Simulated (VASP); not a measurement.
These are PBE GGA, VASP's PBE PAW potentials (set 64) (plane waves; VASP) values and carry that method's errors.

A VASP calculation is set up with these files.

POSCAR:
```
Be
1
    1.1247530000    -2.0059650000     0.0000000000
    1.1247530000     2.0059650000     0.0000000000
    0.0000000000     0.0000000000     3.5176900000
Be
2
Direct
  0.3333330000   0.6666670000   0.2500000000
  0.6949610000   0.3616270000   0.7500000000
```

**INCAR**
```
! general
SYSTEM  =  Be
PREC    =  Accurate
ENCUT   =  400
LREAL   =  F
LASPH   =  T

! electronic loop
EDIFF   =  1E-6
NELM    =  100
ALGO    =  Normal

! smearing
ISMEAR  =  1
SIGMA   =  0.1

! functional
GGA     =  PE

! ions
ISIF    =  2

! output
LWAVE   =  F
LCHARG  =  F
```

**KPOINTS**
```
Automatic mesh
0
Gamma
17 17 9
0 0 0
```

POTCAR, in this order: Be (PBE.64 set). Program: vasp_std.

The run wrote:

**OSZICAR**
```
       N       E                     dE             d eps       ncg     rms          rms(c)
DAV:   1    -0.370960788703E+01   -0.37096E+01   -0.15607E+03  8916   0.444E+02
DAV:   2    -0.755604442624E+01   -0.38464E+01   -0.37126E+01 13488   0.528E+01
DAV:   3    -0.757666610421E+01   -0.20622E-01   -0.20600E-01 10824   0.374E+00
DAV:   4    -0.757668676948E+01   -0.20665E-04   -0.20665E-04 13032   0.113E-01
DAV:   5    -0.757668679756E+01   -0.28073E-07   -0.28310E-07 10680   0.163E-03    0.123E+00
DAV:   6    -0.752977477934E+01    0.46912E-01   -0.64999E-03  9984   0.115E+00    0.752E-01
DAV:   7    -0.751098359551E+01    0.18791E-01   -0.72990E-03 10140   0.120E+00    0.297E-02
DAV:   8    -0.751096621042E+01    0.17385E-04   -0.15000E-05 12660   0.426E-02    0.958E-03
DAV:   9    -0.751096497048E+01    0.12399E-05   -0.25508E-06 10884   0.194E-02    0.907E-04
DAV:  10    -0.751096501820E+01   -0.47727E-07   -0.35366E-09  6816   0.572E-04
   1 F= -.75109650E+01 E0= -.75109535E+01  d E =-.344704E-04
```

**OUTCAR**
```
------------------------ aborting loop because EDIFF is reached ----------------------------------------
  FORCE on cell =-STRESS in cart. coord.  units (eV):
  Direction    XX          YY          ZZ          XY          YZ          ZX
  --------------------------------------------------------------------------------------
  Total        0.1334371     -0.5687066      0.4731293     -0.1608824      0.0000000      0.0000000
  in kB       13.4684962    -57.4024933     47.7553900    -16.2386934      0.0000000      0.0000000
  external PRESSURE =       1.2737976 kB  Pullay stress =       0.0000000 kB
  volume of cell :       15.87
      direct lattice vectors                 reciprocal lattice vectors
     1.124753000 -2.005965000  0.000000000     0.444542046 -0.249256592  0.000000000
     1.124753000  2.005965000  0.000000000     0.444542046  0.249256592  0.000000000
     0.000000000  0.000000000  3.517690000     0.000000000  0.000000000  0.284277466
 POSITION                                       TOTAL-FORCE (eV/Angst)
 -----------------------------------------------------------------------------------
      1.12475      0.66866      0.87942         0.238606     -0.090565      0.000000
      1.18840     -0.66866      2.63827        -0.238606      0.090565      0.000000
 -----------------------------------------------------------------------------------
    total drift:                               -0.000000     -0.000000     -0.000000
  FREE ENERGIE OF THE ION-ELECTRON SYSTEM (eV)
  ---------------------------------------------------
  free  energy   TOTEN  =        -7.5109650182 eV

  energy  without entropy=       -7.5109305478  energy(sigma->0) =       -7.51095353
```
(Selected blocks of OUTCAR.)

The compound is Be in the hcp structure. The cell was not relaxed at this level, atoms are displaced from their ideal sites.
